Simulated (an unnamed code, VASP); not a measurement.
**Two plane-wave programs on Ga2FeN2**

```
Ga Fe N
1.0
     4.73919    0.00000    0.00000
     0.00000    4.73919    0.00000
     0.00000    0.00000    4.80299
Ga Fe N
2 1 2
Direct
  0.00000 0.50000 0.50000
  0.50000 0.00000 0.50000
  0.00000 0.00000 0.50000
  0.00000 0.00000 0.88009
  0.00000 0.00000 0.11991
```

Alike in both runs: functional PBE; k mesh 8 × 8 × 6; occupations gaussian, width 0.1 eV; no spin polarisation.

The unnamed code relaxed the structure, and its values are those at the end. VASP's run is a single point on that final structure, the one shown.

```csv
,VASP,unnamed code
version,VASP 6.6.1,unnamed code
potentials or method,"VASP PAW PBE potentials, release 64 (Ga_d, Fe, N)","scalar-relativistic, plane waves, PAW"
plane-wave cutoff (eV),520,420
valence electrons in the cell,44,52
```

VASP gave:

* gap on the k mesh at the Fermi level (eV): none
* pressure (GPa): -1.0
* rms of the force components (eV/Å): 0.244

Question: What did the unnamed code give for the same quantities?

Answer: gap on the k mesh at the Fermi level (eV): none; pressure (GPa): -1.6; rms of the force components (eV/Å): 0.001.

A gap of «none» marks a metal or a gap that the smearing closes. One of these differences is far larger than is usual between the two programs; its cause wasn't traced. With one functional, cell and mesh, what is left measures potentials, basis and numerics. The two sets of potentials don't hold the same shells in valence.

Caveats: the standard files for N, O and F lose accuracy on very short bonds; the run has no spin polarisation. Spin polarisation is off, so any magnetic state and its effect on volume and gap are missing.

Cost of the runs:

|  | unnamed code | VASP |
| --- | --- | --- |
| wall time | 126 s | not given |
| run on | 1 thread | 1 core |
| processor | Intel Xeon at 2.5 GHz (Skylake/Cascade Lake) | AMD EPYC 9R45 (Zen 5) |
| launch command | `dft run input.yaml --threads 1 --pin off --max-ram 2560MiB --backend cpu --events-out ev --progress --plain --runs-dir out` | `mpirun -np 1 vasp_std > vasp.out` |

Each time is that of a single run on a shared host, so it is rough. The unnamed code's time covers its whole relaxation, of 5 steps. The unnamed code was a development build.
